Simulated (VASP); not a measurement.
Calculation: PBE GGA with D3 dispersion (Becke-Johnson damping), VASP's PBE PAW potentials (set 64) (plane waves; VASP).

A VASP calculation is set up with these files.

**KPOINTS**
```
k-points along high-symmetry lines
8
Line-mode
Reciprocal
  0.000000   0.000000   0.000000 ! GAMMA
 -0.500000   0.500000   0.000000 ! Y

 -0.500000   0.500000   0.000000 ! Y
 -0.274939   0.725061   0.000000 ! C_0

  0.274939   0.274939   0.000000 ! SIGMA_0
  0.000000   0.000000   0.000000 ! GAMMA

  0.000000   0.000000   0.000000 ! GAMMA
  0.000000   0.000000   0.500000 ! Z

  0.000000   0.000000   0.500000 ! Z
  0.274939   0.274939   0.500000 ! A_0

 -0.274939   0.725061   0.500000 ! E_0
 -0.500000   0.500000   0.500000 ! T

 -0.500000   0.500000   0.500000 ! T
 -0.500000   0.500000   0.000000 ! Y

  0.000000   0.000000   0.000000 ! GAMMA
  0.000000   0.500000   0.000000 ! S

  0.000000   0.500000   0.000000 ! S
  0.000000   0.500000   0.500000 ! R

  0.000000   0.500000   0.500000 ! R
  0.000000   0.000000   0.500000 ! Z

  0.000000   0.000000   0.500000 ! Z
 -0.500000   0.500000   0.500000 ! T
```

### POSCAR
```
P
1
    1.6587510314    -5.0775474066     0.0000000000
    1.6587510314     5.0775474066     0.0000000000
    0.0000000000     0.0000000000     4.1678268561
P
4
Direct
  0.1065397736   0.8934602264   0.9276508112
  0.3934602264   0.6065397736   0.4276508112
  0.6065397736   0.3934602264   0.5723491888
  0.8934602264   0.1065397736   0.0723491888
```

INCAR:
```
# general
SYSTEM=P
PREC  =Accurate
ENCUT =520
LREAL =.FALSE.
LASPH =.TRUE.
ICHARG=11

# electronic loop
EDIFF =1E-7
NELM  =100
ALGO  =Normal

# smearing
ISMEAR=0
SIGMA =0.05

# functional
GGA   =PE
IVDW  =12

# output
LWAVE =.FALSE.
LCHARG=.FALSE.
LORBIT=11
```

POTCAR, in this order: P (PBE.64 set). Program: vasp_std. Read from the step before: CHGCAR.

The run wrote:

OUTCAR:
```
 ion  position               nearest neighbor table
   1  0.107  0.893  0.928-   3 2.22   3 2.22   4 2.25
   2  0.393  0.607  0.428-   4 2.22   4 2.22   3 2.25
   3  0.607  0.393  0.572-   1 2.22   1 2.22   2 2.25
   4  0.893  0.107  0.072-   2 2.22   2 2.22   1 2.25
  LATTYP: Found a base centered orthorhombic cell.
 ALAT       =     3.3175020628
 B/A-ratio  =     3.0610666161
 C/A-ratio  =     1.2563147746
 Subroutine PRICEL returns:
 Original cell was already a primitive cell.
 Subroutine GETGRP returns: Found  8 space group operations
The static configuration has the point symmetry C_2h.
 The point group associated with its full space group is D_2h.
The dynamic configuration has the point symmetry C_2h.
 Subroutine INISYM returns: Found  8 space group operations
   k-points           NKPTS =     88   k-points in BZ     NKDIM =     88   number of bands    NBANDS=     14
   number of dos      NEDOS =    301   number of ions     NIONS =      4
   total plane-waves  NPLWV =  51200
   dimension x,y,z NGX =    40 NGY =   40 NGZ =   32
   dimension x,y,z NGXF=    80 NGYF=   80 NGZF=   64
   ions per type =               4
   PREC   = accura    normal or accurate (medium, high low for compatibility)
   ISTART =      0    job   : 0-new  1-cont  2-samecut
   ICHARG =     11    charge: 1-file 2-atom 10-const
   ISPIN  =      1    spin polarized calculation?
   LNONCOLLINEAR =      F non collinear calculations
   LSORBIT =      F    spin-orbit coupling
   INIWAV =      1    electr: 0-lowe 1-rand  2-diag
   ENCUT  =  520.0 eV  38.22 Ry    6.18 a.u.   9.93  9.93  7.75*2*pi/ulx,y,z
   NELM   =    100;   NELMIN=  2; NELMDL= -5     # of ELM steps
   EDIFF  = 0.1E-06   stopping-criterion for ELM
   LREAL  =      F    real-space projection
   NLSPLINE    = F    spline interpolate recip. space projectors
   LMAXMIX     =    2 max onsite mixed and CHGCAR
   VOSKOWN=      0    Vosko Wilk Nusair interpolation
   EDIFFG = 0.1E-05   stopping-criterion for IOM
   NSW    =      0    number of steps for IOM
   NBLOCK =      1;   KBLOCK =      1    inner block; outer block
   IBRION =     -1    ionic relax: 0-MD 1-quasi-New 2-CG
...
```

OSZICAR:
```
       N       E                     dE             d eps       ncg     rms          rms(c)
DAV:   1     0.661589847457E+02    0.66159E+02   -0.85861E+03  2464   0.122E+03
DAV:   2    -0.150123094320E+02   -0.81171E+02   -0.78704E+02  3236   0.179E+02
DAV:   3    -0.190586819132E+02   -0.40464E+01   -0.39935E+01  3378   0.413E+01
DAV:   4    -0.191148944977E+02   -0.56213E-01   -0.56167E-01  3022   0.558E+00
DAV:   5    -0.191160064568E+02   -0.11120E-02   -0.11118E-02  3416   0.697E-01
DAV:   6    -0.191160346914E+02   -0.28235E-04   -0.28233E-04  3100   0.106E-01
DAV:   7    -0.191160357675E+02   -0.10761E-05   -0.10768E-05  3446   0.164E-02
DAV:   8    -0.191160358095E+02   -0.41973E-07   -0.41245E-07  2718   0.281E-03
   1 F= -.20715780E+02 E0= -.20715454E+02  d E =-.652750E-03
```

**OUTCAR**
```
 val. band max:        7.5330715681   @ k =  -0.4357   0.5643   0.0000

 cond. band min:       7.5405639849   @ k =  -0.4035   0.5965   0.0000



 k-point     1 :       0.0000    0.0000    0.0000
  band No.  band energies     occupation
      1      -8.5767      2.00000
      2      -5.2059      2.00000
      3      -1.7050      2.00000
      4       0.1351      2.00000
      5       2.3466      2.00000
      6       3.2221      2.00000
      7       3.3761      2.00000
      8       4.5920      2.00000
      9       4.7883      2.00000
     10       6.0618      2.00000
     11       8.4823      0.00000
     12       8.7081      0.00000
     13       9.3537      0.00000
     14      10.9145      0.00000

 k-point     2 :      -0.0714    0.0714    0.0000
  band No.  band energies     occupation
      1      -8.5623      2.00000
      2      -5.2523      2.00000
      3      -1.6967      2.00000
      4       0.1893      2.00000
      5       2.3749      2.00000
      6       3.1512      2.00000
      7       3.3575      2.00000
      8       4.5531      2.00000
      9       4.8171      2.00000
     10       6.1655      2.00000
     11       8.5373      0.00000
     12       8.6378      0.00000
     13       9.4258      0.00000
     14      10.8959      0.00000

 k-point     3 :      -0.1429    0.1429    0.0000
  band No.  band energies     occupation
      1      -8.5204      2.00000
      2      -5.3806      2.00000
      3      -1.6730      2.00000
      4       0.3406      2.00000
      5       2.4416      2.00000
      6       2.9710      2.00000
      7       3.3087      2.00000
      8       4.4748      2.00000
      9       4.8948      2.00000
     10       6.4426      2.00000
     11       8.4903      0.00000
     12       8.6518      0.00000
     13       9.5759      0.00000
     14      10.8466      0.00000

 k-point     4 :      -0.2143    0.2143    0.0000
  band No.  band energies     occupation
      1      -8.4557      2.00000
...
```

The density is held fixed in this step, so its total energy and stress have no physical meaning.

The compound is P in the black structure. It was relaxed first, which changed the volume by -8 %. The band edges printed above are not a gap: band 11 is partly filled at both of these k-points, so this level gives a metal, whereas real black phosphorus is a semiconductor with a small gap.
